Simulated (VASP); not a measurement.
All values below come from LDA (Ceperley-Alder, Perdew-Zunger), VASP's LDA PAW potentials (set 64) (plane waves; VASP).

VASP ran on this input.

**POSCAR**
```
ZrSi2
1
    1.8288480000    -7.3835210000     0.0000000000
    1.8288480000     7.3835210000     0.0000000000
    0.0000000000     0.0000000000     3.6475370000
Zr Si
2 4
Direct
  0.8940900000   0.1059100000   0.7500000000
  0.1059100000   0.8940900000   0.2500000000
  0.4485400000   0.5514600000   0.2500000000
  0.5514600000   0.4485400000   0.7500000000
  0.2502500000   0.7497500000   0.7500000000
  0.7497500000   0.2502500000   0.2500000000
```

File KPOINTS:
```
kpoints
0
gamma
  5 5 5
```

INCAR:
```
! general
SYSTEM   =  ZrSi2
PREC     =  Accurate
ENCUT    =  300   ! plane-wave cut-off (eV)
LREAL    =  F   ! projection in real space or not
LASPH    =  T

! electronic loop
EDIFF    =  1E-6
NELM     =  100
ALGO     =  Normal   ! blocked Davidson
LMAXMIX  =  4   ! l cut-off of mixed one-centre charges

! smearing
ISMEAR   =  1
SIGMA    =  0.136   ! width (eV)

! ions
ISIF     =  2   ! forces and stress, cell fixed

! output
LWAVE    =  F
LCHARG   =  F
```

POTCAR, in this order: Zr_sv Si (LDA.64 set). Program: vasp_std.

Output of the run:

OSZICAR:
```
       N       E                     dE             d eps       ncg     rms          rms(c)
DAV:   1     0.184694253244E+03    0.18469E+03   -0.14932E+04  1344   0.103E+03
DAV:   2    -0.315484013536E+02   -0.21624E+03   -0.21395E+03  1552   0.296E+02
DAV:   3    -0.480600740565E+02   -0.16512E+02   -0.16345E+02  2440   0.600E+01
DAV:   4    -0.485657227600E+02   -0.50565E+00   -0.50535E+00  1632   0.113E+01
DAV:   5    -0.485827059776E+02   -0.16983E-01   -0.16983E-01  2096   0.175E+00    0.246E+01
DAV:   6    -0.470266199987E+02    0.15561E+01   -0.65588E+00  1568   0.128E+01    0.102E+01
DAV:   7    -0.469481685893E+02    0.78451E-01   -0.62390E-01  2120   0.377E+00    0.309E+00
DAV:   8    -0.469310821787E+02    0.17086E-01   -0.71824E-02  1656   0.150E+00    0.585E-01
DAV:   9    -0.469306909265E+02    0.39125E-03   -0.35812E-03  1928   0.399E-01    0.206E-01
DAV:  10    -0.469306440965E+02    0.46830E-04   -0.50604E-04  1824   0.135E-01    0.750E-02
DAV:  11    -0.469306321328E+02    0.11964E-04   -0.15996E-04  1896   0.858E-02    0.206E-02
DAV:  12    -0.469306303912E+02    0.17417E-05   -0.10246E-05  1664   0.268E-02    0.717E-03
DAV:  13    -0.469306303990E+02   -0.78171E-08   -0.65789E-07  1216   0.562E-03
   1 F= -.46930630E+02 E0= -.46931570E+02  d E =0.281736E-02
```

OUTCAR:
```
------------------------ aborting loop because EDIFF is reached ----------------------------------------
  FORCE on cell =-STRESS in cart. coord.  units (eV):
  Direction    XX          YY          ZZ          XY          YZ          ZX
  --------------------------------------------------------------------------------------
  Total       -0.9285416     -2.1730261     -1.9035594      0.0000000     -0.0000000      0.0000000
  in kB      -15.1022322    -35.3431049    -30.9603738      0.0000000     -0.0000000      0.0000000
  external PRESSURE =     -27.1352370 kB  Pullay stress =       0.0000000 kB
  volume of cell :       98.51
      direct lattice vectors                 reciprocal lattice vectors
     1.828848000 -7.383521000  0.000000000     0.273396149 -0.067718369  0.000000000
     1.828848000  7.383521000  0.000000000     0.273396149  0.067718369  0.000000000
     0.000000000  0.000000000  3.647537000     0.000000000  0.000000000  0.274157603
 POSITION                                       TOTAL-FORCE (eV/Angst)
 -----------------------------------------------------------------------------------
      1.82885     -5.81954      2.73565         0.000000     -0.153342     -0.000000
      1.82885      5.81954      0.91188         0.000000      0.153342      0.000000
      1.82885      0.75991      0.91188         0.000000      0.155178      0.000000
      1.82885     -0.75991      2.73565         0.000000     -0.155178      0.000000
      1.82885      3.68807      2.73565         0.000000      0.013808      0.000000
      1.82885     -3.68807      0.91188         0.000000     -0.013808      0.000000
 -----------------------------------------------------------------------------------
    total drift:                                0.000000     -0.000000      0.000000
  FREE ENERGIE OF THE ION-ELECTRON SYSTEM (eV)
  ---------------------------------------------------
  free  energy   TOTEN  =       -46.9306303990 eV

  energy  without entropy=      -46.9334477608  energy(sigma->0) =      -46.93156952
```
(Selected blocks of OUTCAR.)

At this cut-off the stress carries a Pulay error, which pulls relaxed volumes low.

The structure comes from a computed database's ZrSi2 entry. The cell was not relaxed at this level. The k-mesh is coarse (spacing up to 0.35 per Å, 2π included), so the numbers may not be converged in it. The run is one of a series of settings (KPOINTS 5×5×5 Γ-centred mesh against the base run), some of them coarse on purpose.
